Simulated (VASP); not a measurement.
OSZICAR of a VASP run on Sr (fcc):

File OSZICAR:
```
       N       E                     dE             d eps       ncg     rms          rms(c)
DAV:   1     0.302267663526E+02    0.30227E+02   -0.46636E+03    72   0.836E+02
DAV:   2    -0.233607469039E-01   -0.30250E+02   -0.29570E+02    84   0.143E+02
DAV:   3    -0.152523929963E+01   -0.15019E+01   -0.14991E+01   110   0.260E+01
DAV:   4    -0.153908704728E+01   -0.13848E-01   -0.13838E-01    95   0.330E+00
DAV:   5    -0.153947501826E+01   -0.38797E-03   -0.38797E-03   110   0.319E-01    0.142E+01
DAV:   6    -0.154228072678E+01   -0.28057E-02   -0.80297E-03    78   0.120E+00    0.799E+00
DAV:   7    -0.154483412919E+01   -0.25534E-02   -0.13936E-02    76   0.155E+00    0.336E-01
DAV:   8    -0.154490645034E+01   -0.72321E-04   -0.20089E-03   109   0.285E-01    0.144E-01
DAV:   9    -0.154493197058E+01   -0.25520E-04   -0.22663E-05   111   0.587E-02    0.368E-02
DAV:  10    -0.154495771354E+01   -0.25743E-04   -0.93322E-06    84   0.257E-02    0.238E-02
DAV:  11    -0.154495735499E+01    0.35855E-06   -0.18581E-07    50   0.392E-03
   1 F= -.15449574E+01 E0= -.15458163E+01  d E =0.257685E-02
```

Problem. Which electronic solver shows in the log?

Solution. It is blocked Davidson (ALGO = Normal, or the opening steps of other solvers). The INCAR had ALGO = Normal.

Problem. Can the final energy be trusted as converged?

Solution. Only in the self-consistency cycle, which met its threshold. The k-mesh (KSPACING = 0.8, here 3 × 3 × 3) is too coarse for a metal, so the energy can't be taken as converged with k-points. It stopped with EDIFF = 1E-6, NELM = 100 (PBE GGA, plane waves, VASP's PBE PAW potentials (set 64)).

The compound is Sr in the fcc structure. The cell was not relaxed at this level. The run is one of a series of settings (KGAMMA = .TRUE., KSPACING = 0.8, KPOINTS file removed against the base run), some of them coarse on purpose.
